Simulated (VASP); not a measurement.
Given:

```
CrO2
1.0
    4.44676     0.00000     0.00000
    0.00000     4.44676     0.00000
    0.00000     0.00000     2.92554
Cr O
2 4
Direct
  0.00000   0.00000   0.00000
  0.50000   0.50000   0.50000
  0.30365   0.30365   0.00000
  0.80365   0.19635   0.50000
  0.19635   0.80365   0.50000
  0.69635   0.69635   0.00000
```
Starting moments (μB, in the order of the record's atoms Cr Cr O O O O): 2.1 2.1 -0.1 -0.1 -0.1 -0.1.

Calculation: PBE GGA, VASP's PBE PAW potentials (set 64) (plane waves; VASP). Run with 600 eV cut-off, 10×10×16 Γ-centred mesh, first-order Methfessel-Paxton smearing of 0.10 eV, potentials Cr_pv O.

Each row applies one change to this cell, which was relaxed at other settings and keeps the small stress of the first row; at a fixed cut-off the stress holds a Pulay part, so it need not integrate to ΔE exactly. Stress is in GPa, positive when the cell is compressed.

```tsv
change	ΔE (meV/atom)	σxx	σyy	σzz	largest shear component, with its sign (GPa)	largest force (eV/Å)	moment (μB)
none	0.0	-0.21	-0.21	-0.26	0.00	0.014	4.00
isotropic strain of +0.5 % with the ions relaxed	1.3	-3.41	-3.41	-4.12	0.00	0.001	4.00
isotropic strain of -0.5 % with the ions relaxed	1.8	3.21	3.21	3.75	0.00	0.003	4.00
isotropic strain of +1.0 % with the ions relaxed	5.6	-6.29	-6.29	-7.64	0.00	0.001	4.00
isotropic strain of -1.0 % with the ions relaxed	7.0	6.92	6.92	8.07	0.00	0.002	4.00
isotropic strain of +1.5 % with the ions relaxed	12.8	-8.94	-8.94	-10.95	0.00	0.001	4.00
isotropic strain of -1.5 % with the ions relaxed	…	…	…	…	…	…	…
isotropic strain of +2.0 % with the ions relaxed	22.6	-11.36	-11.36	-14.05	0.00	0.003	4.00
isotropic strain of -2.0 % with the ions relaxed	28.3	15.27	15.27	17.64	0.00	0.000	4.00
isotropic strain of +2.5 % with the ions relaxed	34.9	-13.54	-13.54	-16.95	0.00	0.003	4.00
isotropic strain of -2.5 % with the ions relaxed	44.7	19.95	19.95	22.93	0.00	0.000	4.00
isotropic strain of +3.0 % with the ions relaxed	…	…	…	…	…	…	…
isotropic strain of -3.0 % with the ions relaxed	65.3	24.98	24.98	28.57	0.00	0.001	4.00
```

Problem. Fill in the missing entries.

Solution. 
- isotropic strain of +3.0 % with the ions relaxed, ΔE (meV/atom): 49.6
- isotropic strain of +3.0 % with the ions relaxed, σxx: -15.53
- isotropic strain of +3.0 % with the ions relaxed, σyy: -15.53
- isotropic strain of +3.0 % with the ions relaxed, σzz: -19.66
- isotropic strain of +3.0 % with the ions relaxed, largest shear component, with its sign (GPa): 0.00
- isotropic strain of +3.0 % with the ions relaxed, largest force (eV/Å): 0.000
- isotropic strain of +3.0 % with the ions relaxed, moment (μB): 4.00
- isotropic strain of -1.5 % with the ions relaxed, ΔE (meV/atom): 15.8
- isotropic strain of -1.5 % with the ions relaxed, σxx: 10.93
- isotropic strain of -1.5 % with the ions relaxed, σyy: 10.93
- isotropic strain of -1.5 % with the ions relaxed, σzz: 12.70
- isotropic strain of -1.5 % with the ions relaxed, largest shear component, with its sign (GPa): 0.00
- isotropic strain of -1.5 % with the ions relaxed, largest force (eV/Å): 0.000
- isotropic strain of -1.5 % with the ions relaxed, moment (μB): 4.00

Failed runs are left out, and for metals the shear rows, which the mesh's noise covers.

The compound is CrO2 in the rutile structure. The spin order is the one that the start imposed; others were not tried in this run.
